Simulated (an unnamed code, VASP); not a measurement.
## Two plane-wave programs on Zr2CCl2

```
Zr C Cl
1.0
     3.31900    0.00000    0.00000
    -1.65950    2.87434    0.00000
     0.00000    0.00000   36.36168
Zr C Cl
2 1 2
Direct
  0.33333 0.66667 0.50213
  0.66667 0.33333 0.43292
  0.00000 0.00000 0.46753
  0.66667 0.33333 0.55395
  0.33333 0.66667 0.38110
```

Alike in both runs: task single point; functional PBE; dispersion D3(BJ); k mesh 12 × 12 × 1; occupations gaussian, width 0.1 eV; no spin polarisation.

|  | VASP | unnamed code |
| --- | --- | --- |
| version | VASP 6.6.1 | unnamed code |
| potentials or method | VASP PAW PBE potentials, release 64 (Zr_sv, C, Cl) | scalar-relativistic, plane waves, PAW |
| plane-wave cutoff (eV) | 520 | 420 |
| valence electrons in the cell | 42 | 42 |

The unnamed code gave:

| Quantity | Value |
| --- | --- |
| gap on the k mesh at the Fermi level (eV) | none |
| rms of the force components (eV/Å) | 0.195 |

**Question.** Estimate VASP's values.

**Answer.** gap on the k mesh at the Fermi level (eV): none; rms of the force components (eV/Å): 0.192.

Atom by atom the forces differ by 0.003 eV/Å (rms over components). A gap of «none» marks a metal or a gap that the smearing closes. The functional is the same, so the differences come from potentials, cutoffs and numerics.

Time and hardware:

|  | VASP | unnamed code |
| --- | --- | --- |
| wall time | not given | 9.8 s |
| run on | 1 core | 1 thread |
| processor | Intel Xeon Platinum 8259CL (Skylake/Cascade Lake) | Arm Neoverse V2 |
| launch command | `mpirun -np 1 vasp_std > vasp.out` | `dft run input.yaml --threads 1 --pin off --max-ram 3072MiB --backend cpu --events-out ev --progress --plain --runs-dir out` |

Each time is that of a single run on a host shared with other jobs, which can slow it. A time includes anything else that the run computed. The unnamed code was a development build.
